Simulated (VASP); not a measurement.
Data:

```
CELL_PARAMETERS angstrom
     -0.06056     3.02792     3.02792
      2.96736     0.00000     2.96736
      3.02792     3.02792    -0.06056
ATOMIC_POSITIONS crystal
  Al 0.25585 0.24415 0.25585
  Al 0.74415 0.75585 0.74415
  Au 0.00000 0.00000 0.00000
```

Calculation: PBE GGA, VASP's PBE PAW potentials (set 64) (plane waves; VASP). Run with 480 eV cut-off, 8×8×8 Γ-centred mesh, first-order Methfessel-Paxton smearing of 0.10 eV, potentials Al Au.

### Question
Give the stress tensor in GPa (positive for a compressed cell).

### Answer

```
-0.29   0.00   2.20
 0.00   0.71   0.00
 2.20   0.00  -0.29
```
The pressure is its mean diagonal, 0.04 GPa.

The compound is AuAl2 in the fluorite structure. This cell was strained or had an atom moved on purpose. Symmetry was kept, so distortions that lower it aren't found. The electron count is odd and the run is not spin-polarised, which forces a metal.
